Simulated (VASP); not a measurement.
# The (1 0 0) face of NbRh: relaxation and electronic structure, part 2 of 6

Wanted: how the (1 0 0) face of NbRh relaxes, and what it costs to take an electron out. The start is a cell from a database of measured crystal structures.

VASP 6.6.1, plane waves and PAW; the level of theory is named at each step.

So far. Step 2 (The bulk reference): Energy at zero smearing: -42.52060 eV.

### Step 3. Relaxing the slab

This step: PBEsol with D3(BJ); plane waves and PAW (Nb_sv, Rh_pv) (VASP 6.6.1).

System of this step: NbRh. The cell holds 12 atoms: 6 Nb and 6 Rh. Cell: a = 2.813 Å, b = 4.808 Å, c = 26.275 Å, α = 90.0°, β = 90.0°, γ = 90.0°. It derives from NbRh. The (1 0 0) slab of NbRh, cut from the database cell. Vacuum lies along c.

The free atoms relax, while those held by selective dynamics keep their cut positions.

INCAR reads:

```
SYSTEM = NbRh
PREC = Normal
ENCUT = 300
EDIFF = 1E-05
NELM = 120
ISMEAR = 1
SIGMA = 0.05
LREAL = .FALSE.
ALGO = Fast
GGA = PS
IVDW = 12
NBANDS = 104
LORBIT = 11
LWAVE = .FALSE.
LCHARG = .FALSE.
KPAR = 2
IBRION = 2
NSW = 40
ISIF = 2
EDIFFG = -0.03
POTIM = 0.4
MAXMIX = 40
IDIPOL = 3
LDIPOL = .TRUE.
DIPOL = 0.5 0.5 0.5
```

POSCAR reads:

```
NbRh
1.0
    2.8130000000      0.0000000000      0.0000000000
    0.0000000000      4.8080000000      0.0000000000
    0.0000000000      0.0000000000     26.2750000000
Nb Rh
6 6
Selective dynamics
Direct
    0.0000000000      0.1820000000      0.2854424400  F F F
    0.0000000000      0.8180000000      0.3712654600  F F F
    0.0000000000      0.1820000000      0.4570884900  F F F
    0.0000000000      0.8180000000      0.5429115100  T T T
    0.0000000000      0.1820000000      0.6287345400  T T T
    0.0000000000      0.8180000000      0.7145575600  T T T
    0.5000000000      0.6720000000      0.2854424400  F F F
    0.5000000000      0.3280000000      0.3712654600  F F F
    0.5000000000      0.6720000000      0.4570884900  F F F
    0.5000000000      0.3280000000      0.5429115100  T T T
    0.5000000000      0.6720000000      0.6287345400  T T T
    0.5000000000      0.3280000000      0.7145575600  T T T
```

KPOINTS reads:

```
Automatic mesh
0
Gamma
7 4 1
0 0 0
```

The projector-augmented-wave data sets are Nb_sv and Rh_pv (PBE family, release 64).

Started as:

```bash
$ mpirun -np 2 vasp_std
```

The program printed:

```text
[banner, memory and clock lines left out]
running    2 mpi-ranks, on    1 nodes
 distrk:  each k-point on    1 cores,    2 groups
 distr:  one band on    1 cores,    1 groups

 POSCAR found type information on POSCAR NbRh
 POSCAR found :  2 types and      12 ions
 [... a notice as in an earlier step ...]

 LDA part: xc-table for (Slater+PW92), standard interpolation
 POSCAR, INCAR and KPOINTS ok, starting setup
 FFT: planning ... GRIDC
 FFT: planning ... GRID_SOFT
 FFT: planning ... GRID
 WAVECAR not read
 entering main loop
       N       E                     dE             d eps       ncg     rms          rms(c)
DAV:   1     0.151065786121E+04    0.15107E+04   -0.82331E+04  3056   0.112E+03
DAV:   2    -0.162352240030E+02   -0.15269E+04   -0.14814E+04  2832   0.462E+02
DAV:   3    -0.113575418615E+03   -0.97340E+02   -0.93917E+02  3824   0.973E+01
DAV:   4    -0.123388827856E+03   -0.98134E+01   -0.96751E+01  4512   0.238E+01
DAV:   5    -0.124073290902E+03   -0.68446E+00   -0.68195E+00  3600   0.591E+00    0.282E+01
RMM:   6    -0.148324594597E+03   -0.24251E+02   -0.50297E+01  3015   0.187E+01    0.290E+01
RMM:   7    -0.129227492778E+03    0.19097E+02   -0.18502E+01  2743   0.122E+01    0.235E+01
RMM:   8    -0.120682988797E+03    0.85445E+01   -0.70779E+00  2854   0.907E+00    0.121E+01
RMM:   9    -0.158557234636E+03   -0.37874E+02   -0.12338E+01  3396   0.628E+00    0.373E+01
RMM:  10    -0.115734785161E+03    0.42822E+02   -0.33307E+00  2816   0.496E+00    0.665E+00
RMM:  11    -0.115772305988E+03   -0.37521E-01   -0.20207E+00  3230   0.388E+00    0.603E+00
RMM:  12    -0.114999795603E+03    0.77251E+00   -0.31954E-01  3132   0.187E+00    0.353E+00
RMM:  13    -0.114951976048E+03    0.47820E-01   -0.20339E-01  3679   0.109E+00    0.296E+00
RMM:  14    -0.114916010692E+03    0.35965E-01   -0.22075E-01  3428   0.128E+00    0.198E+00
RMM:  15    -0.114906936424E+03    0.90743E-02   -0.13682E-01  3408   0.108E+00    0.143E+00
RMM:  16    -0.114865933255E+03    0.41003E-01   -0.67159E-02  3370   0.771E-01    0.652E-01
RMM:  17    -0.114863000987E+03    0.29323E-02   -0.26549E-02  3655   0.415E-01    0.442E-01
RMM:  18    -0.114861831309E+03    0.11697E-02   -0.11541E-02  3659   0.276E-01    0.201E-01
RMM:  19    -0.114862100993E+03   -0.26968E-03   -0.54734E-03  3789   0.179E-01    0.139E-01
RMM:  20    -0.114862196338E+03   -0.95346E-04   -0.30914E-03  3874   0.132E-01    0.107E-01
RMM:  21    -0.114862335069E+03   -0.13873E-03   -0.16896E-03  3761   0.907E-02    0.621E-02
RMM:  22    -0.114862442591E+03   -0.10752E-03   -0.94588E-04  3518   0.705E-02    0.405E-02
RMM:  23    -0.114862549921E+03   -0.10733E-03   -0.55480E-04  3300   0.506E-02    0.237E-02
RMM:  24    -0.114862671420E+03   -0.12150E-03   -0.33560E-04  3059   0.395E-02    0.227E-02
RMM:  25    -0.114862789288E+03   -0.11787E-03   -0.21545E-04  3083   0.324E-02    0.201E-02
RMM:  26    -0.114862868963E+03   -0.79675E-04   -0.12983E-04  2662   0.251E-02    0.117E-02
RMM:  27    -0.114862937852E+03   -0.68889E-04   -0.85601E-05  2497   0.212E-02    0.785E-03
WARNING in EDDRMM: call to ZHEGV failed, returncode =   6  3     63
RMM:  28    -0.114863012597E+03   -0.74746E-04   -0.57718E-05  2255   0.184E-02    0.451E-03
RMM:  29    -0.114863080709E+03   -0.68111E-04   -0.33275E-05  1980   0.156E-02    0.281E-03
RMM:  30    -0.114863123792E+03   -0.43084E-04   -0.23568E-05  1873   0.133E-02    0.208E-03
RMM:  31    -0.114863154219E+03   -0.30427E-04   -0.17295E-05  1753   0.117E-02    0.194E-03
RMM:  32    -0.114863168485E+03   -0.14266E-04   -0.11818E-05  1635   0.101E-02    0.118E-03
RMM:  33    -0.114863173560E+03   -0.50752E-05   -0.90054E-06  1387   0.916E-03
   1 F= -.12161004E+03 E0= -.12160951E+03  d E =-.121610E+03
 curvature:   0.00 expect dE= 0.000E+00 dE for cont linesearch  0.000E+00
 trial: gam= 0.00000 g(F)=  0.105E+00 g(S)=  0.000E+00 ort = 0.000E+00 (trialstep = 0.100E+01)
 search vector abs. value=  0.105E+00
 bond charge predicted
       N       E                     dE             d eps       ncg     rms          rms(c)
DAV:   1    -0.114682059881E+03    0.18111E+00   -0.26275E+01  3088   0.354E+01    0.121E+00
RMM:   2    -0.114916626708E+03   -0.23457E+00   -0.25062E+00  2516   0.713E+00    0.570E-01
RMM:   3    -0.114939417846E+03   -0.22791E-01   -0.30651E-01  2999   0.245E+00    0.345E-01
RMM:   4    -0.114944179435E+03   -0.47616E-02   -0.69595E-02  3614   0.918E-01    0.281E-01
RMM:   5    -0.114944456116E+03   -0.27668E-03   -0.12170E-02  3713   0.349E-01    0.133E-01
RMM:   6    -0.114945318140E+03   -0.86202E-03   -0.42872E-03  3965   0.174E-01    0.595E-02
RMM:   7    -0.114945484438E+03   -0.16630E-03   -0.15932E-03  4082   0.990E-02    0.355E-02
WARNING in EDDRMM: call to ZHEGV failed, returncode =   8  4     45
RMM:   8    -0.114945554926E+03   -0.70487E-04   -0.72301E-04  3865   0.618E-02    0.186E-02
WARNING in EDDRMM: call to ZHEGV failed, returncode =   8  4     53
RMM:   9    -0.114945591234E+03   -0.36309E-04   -0.37832E-04  3334   0.433E-02    0.114E-02
WARNING in EDDRMM: call to ZHEGV failed, returncode =   6  3     62
RMM:  10    -0.114945611029E+03   -0.19795E-04   -0.21030E-04  2983   0.327E-02    0.535E-03
RMM:  11    -0.114945621072E+03   -0.10043E-04   -0.12064E-04  2801   0.252E-02    0.407E-03
RMM:  12    -0.114945632028E+03   -0.10956E-04   -0.62703E-05  2354   0.191E-02    0.245E-03
RMM:  13    -0.114945637369E+03   -0.53416E-05   -0.37331E-05  2122   0.168E-02
   2 F= -.12169658E+03 E0= -.12169643E+03  d E =-.865485E-01
[... from here on, the cycles between the ionic steps are left out ...]
   3 F= -.12175067E+03 E0= -.12175063E+03  d E =-.140638E+00
   4 F= -.12177671E+03 E0= -.12177616E+03  d E =-.260383E-01
[...]
WARNING in EDDRMM: call to ZHEGV failed, returncode =   6  3     57
[...]
WARNING in EDDRMM: call to ZHEGV failed, returncode =   6  3     49
[...]
WARNING in EDDRMM: call to ZHEGV failed, returncode =   6  3     49
[...]
WARNING in EDDRMM: call to ZHEGV failed, returncode =   6  3     89
WARNING in EDDRMM: call to ZHEGV failed, returncode =   6  3     56
   5 F= -.12178851E+03 E0= -.12178744E+03  d E =-.378407E-01
   6 F= -.12178901E+03 E0= -.12178787E+03  d E =-.383374E-01
[...]
WARNING in EDDRMM: call to ZHEGV failed, returncode =   6  3     70
[...]
WARNING in EDDRMM: call to ZHEGV failed, returncode =   6  3     54
WARNING in EDDRMM: call to ZHEGV failed, returncode =   6  3     45
[...]
WARNING in EDDRMM: call to ZHEGV failed, returncode =   6  3     47
   7 F= -.12179551E+03 E0= -.12179435E+03  d E =-.649555E-02
   8 F= -.12179953E+03 E0= -.12179841E+03  d E =-.105172E-01
[...]
WARNING in EDDRMM: call to ZHEGV failed, returncode =   8  4     70
   9 F= -.12179980E+03 E0= -.12179872E+03  d E =-.107914E-01
  10 F= -.12180165E+03 E0= -.12180051E+03  d E =-.184611E-02
[...]
WARNING in EDDRMM: call to ZHEGV failed, returncode =   6  3     68
[...]
WARNING in EDDRMM: call to ZHEGV failed, returncode =   6  3     72
[...]
WARNING in EDDRMM: call to ZHEGV failed, returncode =   6  3     74
  11 F= -.12180371E+03 E0= -.12180246E+03  d E =-.390965E-02
  12 F= -.12180506E+03 E0= -.12180378E+03  d E =-.134253E-02
[...]
WARNING in EDDRMM: call to ZHEGV failed, returncode =   6  3     73
  13 F= -.12180786E+03 E0= -.12180658E+03  d E =-.414763E-02
[...]
WARNING in EDDRMM: call to ZHEGV failed, returncode =   6  3     57
[...]
WARNING in EDDRMM: call to ZHEGV failed, returncode =   6  3     43
WARNING in EDDRMM: call to ZHEGV failed, returncode =   6  3     62
[...]
WARNING in EDDRMM: call to ZHEGV failed, returncode =   6  3     79
  14 F= -.12180763E+03 E0= -.12180650E+03  d E =-.391666E-02
[...]
WARNING in EDDRMM: call to ZHEGV failed, returncode =   6  3     78
  15 F= -.12180876E+03 E0= -.12180753E+03  d E =-.505165E-02
[...]
WARNING in EDDRMM: call to ZHEGV failed, returncode =   6  3     58
  16 F= -.12181069E+03 E0= -.12180951E+03  d E =-.192790E-02
  17 F= -.12181189E+03 E0= -.12181076E+03  d E =-.312110E-02
[...]
WARNING in EDDRMM: call to ZHEGV failed, returncode =   8  4     59
[...]
WARNING in EDDRMM: call to ZHEGV failed, returncode =   6  3     72
  18 F= -.12181234E+03 E0= -.12181129E+03  d E =-.357434E-02
[...]
WARNING in EDDRMM: call to ZHEGV failed, returncode =   6  3     63
  19 F= -.12181246E+03 E0= -.12181138E+03  d E =-.369207E-02
[...]
WARNING in EDDRMM: call to ZHEGV failed, returncode =   8  4     55
WARNING in EDDRMM: call to ZHEGV failed, returncode =   6  3     89
WARNING in EDDRMM: call to ZHEGV failed, returncode =   6  3     45
  20 F= -.12181507E+03 E0= -.12181407E+03  d E =-.261620E-02
[...]
WARNING in EDDRMM: call to ZHEGV failed, returncode =   8  4     55
WARNING in EDDRMM: call to ZHEGV failed, returncode =   6  3     47
  21 F= -.12181583E+03 E0= -.12181486E+03  d E =-.337537E-02
  22 F= -.12181845E+03 E0= -.12181751E+03  d E =-.261516E-02
  23 F= -.12181890E+03 E0= -.12181798E+03  d E =-.306888E-02
[...]
WARNING in EDDRMM: call to ZHEGV failed, returncode =   6  3     88
WARNING in EDDRMM: call to ZHEGV failed, returncode =   6  3     68
  24 F= -.12181933E+03 E0= -.12181846E+03  d E =-.349584E-02
  25 F= -.12182117E+03 E0= -.12182031E+03  d E =-.184626E-02
  26 F= -.12182269E+03 E0= -.12182185E+03  d E =-.335774E-02
[...]
WARNING in EDDRMM: call to ZHEGV failed, returncode =   6  3     77
  27 F= -.12182391E+03 E0= -.12182310E+03  d E =-.122137E-02
[...]
WARNING in EDDRMM: call to ZHEGV failed, returncode =   6  3     75
  28 F= -.12182499E+03 E0= -.12182424E+03  d E =-.230221E-02
  29 F= -.12182574E+03 E0= -.12182499E+03  d E =-.748459E-03
  30 F= -.12182614E+03 E0= -.12182539E+03  d E =-.115612E-02
  31 F= -.12182677E+03 E0= -.12182601E+03  d E =-.623255E-03
[...]
WARNING in EDDRMM: call to ZHEGV failed, returncode =   6  3     50
  32 F= -.12182693E+03 E0= -.12182618E+03  d E =-.790270E-03
[...]
WARNING in EDDRMM: call to ZHEGV failed, returncode =   6  3     67
  33 F= -.12182697E+03 E0= -.12182622E+03  d E =-.831379E-03
  34 F= -.12182701E+03 E0= -.12182625E+03  d E =-.862248E-03
  35 F= -.12182701E+03 E0= -.12182625E+03  d E =-.863132E-03
  36 F= -.12182701E+03 E0= -.12182625E+03  d E =-.867897E-03
  37 F= -.12182701E+03 E0= -.12182625E+03  d E =-.866360E-03
 curvature:  -3.35 expect dE=-0.606E-03 dE for cont linesearch -0.211E-04
 ZBRENT: accuracy reached
 trial: gam= 0.00000 g(F)=  0.181E-03 g(S)=  0.000E+00 ort =-0.903E-04 (trialstep = 0.245E+01)
 search vector abs. value=  0.181E-03
 bond charge predicted
       N       E                     dE             d eps       ncg     rms          rms(c)
DAV:   1    -0.115044058501E+03    0.27203E-02   -0.25314E-01  2752   0.301E+00    0.957E-02
RMM:   2    -0.115046082318E+03   -0.20238E-02   -0.21460E-02  2416   0.657E-01    0.720E-02
RMM:   3    -0.115046239297E+03   -0.15698E-03   -0.27287E-03  2880   0.225E-01    0.466E-02
RMM:   4    -0.115046291747E+03   -0.52450E-04   -0.56430E-04  3288   0.860E-02    0.534E-02
RMM:   5    -0.115046321754E+03   -0.30007E-04   -0.12358E-04  3035   0.364E-02    0.542E-02
RMM:   6    -0.115046326044E+03   -0.42901E-05   -0.49321E-05  2566   0.208E-02
  38 F= -.12182730E+03 E0= -.12182656E+03  d E =-.291460E-03
 trial-energy change:   -0.000291  1 .order   -0.000266   -0.000443   -0.000089
 step:   3.0651(harm=  3.0651)  dis= 0.00184  next Energy=  -121.827287 (dE=-0.277E-03)
 reached required accuracy - stopping structural energy minimisation
```

It took 28 min on 2 MPI ranks of AMD EPYC 7R43, shared host; peak memory 0.48 GiB.

OUTCAR, selected parts (step 3):

```text
  LATTYP: Found a simple orthorhombic cell.
 ALAT       =     2.8130000000
 B/A-ratio  =     1.7092072520
 C/A-ratio  =     9.3405616779

 Subroutine GETGRP returns: Found  4 space group operations
 (whereof  4 operations were pure point group operations)

The static configuration has the point symmetry C_2h.

 Found     12 irreducible k-points:

   k-points           NKPTS =     12   k-points in BZ     NKDIM =     12   number of bands    NBANDS=    104

   dimension x,y,z NGX =    12 NGY =   20 NGZ =  112
   dimension x,y,z NGXF=    24 NGYF=   40 NGZF=  224

   ENCUT  =  300.0 eV  22.05 Ry    4.70 a.u.   3.97  6.79 37.11*2*pi/ulx,y,z

   NELECT =     168.0000    total number of electrons

 Edisp (eV)   -6.78023

 dipolmoment           0.000000      0.000000     -0.012134 electrons x Angstroem

 E-fermi :   4.1822

 k-point     1 :       0.0000    0.0000    0.0000
  band No.  band energies     occupation
    ...
     80       3.3120      2.00000
     81       3.4289      2.00000
     82       3.5090      2.00000
     83       3.6130      2.00000
     84       3.9097      2.00000
     85       4.2497     -0.06686
     86       4.4011     -0.00000
     87       4.5358     -0.00000
     88       4.7797     -0.00000
     89       4.8535     -0.00000
    ...

 k-point     2 :       0.1429    0.0000    0.0000
  band No.  band energies     occupation
    ...
     81       3.7931      2.00000
     82       3.9533      2.00000
     83       3.9761      2.00000
     84       4.0609      2.00321
     85       4.1944      0.60086
     86       4.2733     -0.02722
     87       4.5347     -0.00000
     88       4.6711     -0.00000
     89       4.7008     -0.00000
     90       4.8377     -0.00000
    ...

 Edisp (eV)   -6.78098

  Total     -11.22366   -11.12172    -5.08163     0.00000    -0.36343     0.00000
  in kB     -50.60206   -50.14246   -22.91063     0.00000    -1.63853     0.00000
  external pressure =      -41.22 kB  Pullay stress =        0.00 kB

  energy-cutoff  :      300.00
  volume of cell :      355.37
      direct lattice vectors                 reciprocal lattice vectors
     2.813000000  0.000000000  0.000000000     0.355492357  0.000000000  0.000000000
     0.000000000  4.808000000  0.000000000     0.000000000  0.207986689  0.000000000
     0.000000000  0.000000000 26.275000000     0.000000000  0.000000000  0.038058991

 POSITION                                       TOTAL-FORCE (eV/Angst)
 -----------------------------------------------------------------------------------
      0.00000      0.87506      7.50000         0.000000      0.155952      0.773163
      0.00000      3.93294      9.75500         0.000000     -0.285026     -0.160069
      0.00000      0.87506     12.01000         0.000000      0.184645     -0.109113
      0.00000      3.83463     14.21346         0.000000     -0.004026      0.002378
      0.00000      0.93292     16.43234         0.000000     -0.016923     -0.023777
      0.00000      3.68068     18.75078         0.000000     -0.005447      0.006079
      1.40650      3.23098      7.50000         0.000000      0.379103      0.333193
      1.40650      1.57702      9.75500         0.000000     -0.801246     -0.528078
      1.40650      3.23098     12.01000         0.000000      0.434653     -0.262061
      1.40650      1.48283     14.26304         0.000000     -0.017722     -0.008346
      1.40650      3.30849     16.55685         0.000000     -0.003535     -0.010891
      1.40650      1.31052     18.61771         0.000000     -0.020427     -0.012478
 -----------------------------------------------------------------------------------
    total drift:                                0.000000      0.021139     -0.013811

  FREE ENERGIE OF THE ION-ELECTRON SYSTEM (eV)
  ---------------------------------------------------
  free  energy   TOTEN  =      -121.8273014014 eV

  energy  without entropy=     -121.8250735590  energy(sigma->0) =     -121.82655879

 reached required accuracy - stopping structural energy minimisation

 vacuum level on the upper side and lower side of the slab         8.554         8.689

 total charge
# of ion       s       p       d       tot
------------------------------------------
    1        2.218   5.972   2.444  10.634
    2        2.216   6.016   2.451  10.684
    3        2.216   6.016   2.469  10.701
    4        2.216   6.016   2.467  10.699
    5        2.224   6.031   2.442  10.697
    6        2.220   5.979   2.430  10.629
    7        0.435   6.210   7.157  13.802
    8        0.456   6.317   7.136  13.909
    9        0.464   6.325   7.154  13.942
   10        0.472   6.326   7.168  13.966
   11        0.465   6.325   7.142  13.932
   12        0.456   6.228   7.164  13.848
--------------------------------------------------
tot         16.059  73.760  57.624 147.444

[... 7 further parts left out ...]
```

The run keeps the 2 symmetry operations of its start, so it cannot find a distortion of lower symmetry.

The steps of the relaxation (22 of 38):

```
step  energy less that of the first step (eV)  largest force (eV/Å)
   1                                   0.0000                1.0116
   3                                  -0.1406                0.4494
   5                                  -0.1785                0.1764
   6                                  -0.1790                0.2144
   8                                  -0.1895                0.0818
  10                                  -0.1916                0.0820
  12                                  -0.1950                0.1090
  13                                  -0.1978                0.0712
  15                                  -0.1987                0.1276
  17                                  -0.2018                0.1064
  19                                  -0.2024                0.1263
  20                                  -0.2050                0.0848
  22                                  -0.2084                0.0979
  24                                  -0.2093                0.0895
  26                                  -0.2126                0.0964
  27                                  -0.2139                0.0677
  29                                  -0.2157                0.0610
  31                                  -0.2167                0.0346
  33                                  -0.2169                0.0459
  34                                  -0.2170                0.0373
  36                                  -0.2170                0.0407
  38                                  -0.2173                0.0292
```

The atoms that moved most (Å):

```
atom     dx      dy      dz  length
Rh12  0.000  -0.267  -0.157   0.309
 Nb6  0.000  -0.252  -0.024   0.253
 Nb4  0.000  -0.098  -0.052   0.111
 Nb5  0.000   0.058  -0.088   0.105
Rh10  0.000  -0.094  -0.002   0.094
Rh11  0.000   0.078   0.037   0.086
```

The relaxed structure:

```xyz
12
Lattice="2.8130 0.0000 0.0000 0.0000 4.8080 0.0000 0.0000 0.0000 26.2750" Properties=species:S:1:pos:R:3
Nb    0.0000    0.8751    7.5000
Nb    0.0000    3.9329    9.7550
Nb    0.0000    0.8751   12.0100
Nb    0.0000    3.8346   14.2135
Nb    0.0000    0.9329   16.4323
Nb    0.0000    3.6807   18.7508
Rh    1.4065    3.2310    7.5000
Rh    1.4065    1.5770    9.7550
Rh    1.4065    3.2310   12.0100
Rh    1.4065    1.4828   14.2630
Rh    1.4065    3.3085   16.5568
Rh    1.4065    1.3105   18.6177
```

This step gave:

```
electronic cycles       : 336
electrons               : 168
free energy (TOTEN)     : -121.8273 eV
energy at zero smearing : -121.8266 eV
Fermi energy            : 4.182 eV
dipole moment           : 0, 0, -0.01213 e·Å
```

The run ended after 38 ionic steps, 0.217 eV below its first step, once the forces on the free atoms met EDIFFG = -0.03.

Only the dipole across the slab is computed (IDIPOL = 3); zeros along the plane are no results.

[end of part 2 of 6]

[Lines on the potential files, build, host, timing and source positions are cut from VASP's logs without a mark.]

[Logs are printed without paths, hosts, clocks, repeated set-up lines and the standing remarks that a program may print on its own settings, such as how far it seeks lower states.]

[Hosts, paths, dates, database ids (printed as entryN), source tags and the programs' standing remarks are cut or masked in the printed files.]

[In band tables of VASP the shares of atoms and orbitals are scaled to a sum of 1 inside the atoms' spheres.]

[Runs that stopped without an error message from VASP are left out.]

[VASP counts the dipole in electrons times Å, so a positive number points the physical dipole along −c.]
